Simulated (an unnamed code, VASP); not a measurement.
# Ir2PdBr2 in VASP and in the unnamed code

INCAR

```
PREC     = Accurate       # precision mode
ENCUT    = 520            # plane-wave cutoff, eV
EDIFF    = 1E-6           # SCF threshold, eV
ISMEAR   = 1              # smearing method
SIGMA    = 0.0372         # smearing width, eV
LREAL    = False          # projectors in reciprocal space
LASPH    = True           # aspherical terms in the spheres
NELM     = 100            # most SCF steps
ALGO     = Fast           # electronic algorithm
ISIF     = 2              # what is computed and relaxed
LWAVE    = False          # write WAVECAR
LCHARG   = False          # write CHGCAR
GGA      = PE             # functional
NBANDS   = 29             # bands
ISYM     = 0
```

The input KPOINTS:

```
regular mesh
0
Gamma
  5 5 5
```

File POSCAR:

```
Ir2PdBr2
1.0
    0.0000000000      3.9718565200      0.0000000000
    3.9718565200      0.0000000000      0.0000000000
    1.9859282600      1.9859282600     -6.3271895900
Br Ir Pd
2 2 1
Direct
    0.3523000000      0.3523000000      0.2954000000
    0.6477000000      0.6477000000      0.7046000000
    0.7500000000      0.2500000000      0.5000000000
    0.2500000000      0.7500000000      0.5000000000
    0.0000000000      0.0000000000      0.0000000000
```

Input for the unnamed code:

```yaml
crystal:
  lattice:
    - [0.0, 3.97185652, 0.0]
    - [3.97185652, 0.0, 0.0]
    - [1.98592826, 1.98592826, -6.32718959]
  atoms:
    - { symbol: Br, position: [0.3523, 0.3523, 0.2954] }
    - { symbol: Br, position: [0.6477, 0.6477, 0.7046] }
    - { symbol: Ir, position: [0.75, 0.25, 0.5] }
    - { symbol: Ir, position: [0.25, 0.75, 0.5] }
    - { symbol: Pd, position: [0.0, 0.0, 0.0] }
  symmetry: { detect: false }
kpoints:
  mp_grid: { grid: [5, 5, 5], shift: [0, 0, 0] }
magnetization:
  spin_polarized: false
scf:
  occupations: { method: cold, width: 0.0372 }
  eigensolver: { kind: davidson }
hamiltonian:
  pseudopotentials: { kind: paw }
  xc: pbe
basis:
  ecutwfc: 420
  precision: f64
output:
  forces: true
  stress: true
  eigenvalues: true
```

The cell was built by a generator and needn't be a form met in nature.

Alike in both runs: task single point; functional PBE; k mesh 5 × 5 × 5; no spin polarisation.

```csv
,VASP,unnamed code
version,VASP 6.6.1,unnamed code
potentials or method,"VASP PAW PBE potentials, release 64 (Br, Ir, Pd)",PAW plane waves
plane-wave cutoff (eV),520,420
occupations,"methfessel-paxton of order 1, width 0.0372 eV","cold, width 0.0372 eV"
valence electrons in the cell,42,66
```

The unnamed code gave:

- gap on the k mesh at the Fermi level (eV): none
- pressure (GPa): 19.2
- largest component of the traceless stress (GPa): 0.35
- rms of the force components (eV/Å): 2.137

**Question.** What did VASP give for the same quantities?

**Answer.** gap on the k mesh at the Fermi level (eV): none; pressure (GPa): 19.8; largest component of the traceless stress (GPa): 0.41; rms of the force components (eV/Å): 2.194.

Atom by atom the forces differ by 0.057 eV/Å (rms over components). A gap of «none» marks a metal or a gap that the smearing closes. The two sets of potentials don't hold the same shells in valence.

Caveats: so large a pressure means that the cell lies far from this level's equilibrium, or that cutoff or potentials fall short (VASP); forces of over 1 eV/Å show positions far from the minimum, so gaps and moduli don't describe the material at rest. The runs have no spin-orbit coupling, so splittings on Ir are missing.

How long it took:

- unnamed code: 22 s of wall time on 1 thread of an Intel Xeon Platinum 8488C (Sapphire Rapids), started by `dft run input.yaml --threads 1 --pin off --max-ram 2560MiB --backend cpu --events-out ev --progress --plain --runs-dir out`.

Each time is that of a single run on a shared host, so it is rough. A time includes anything else that the run computed. The unnamed code was a development build. These times show the scale of the cost.
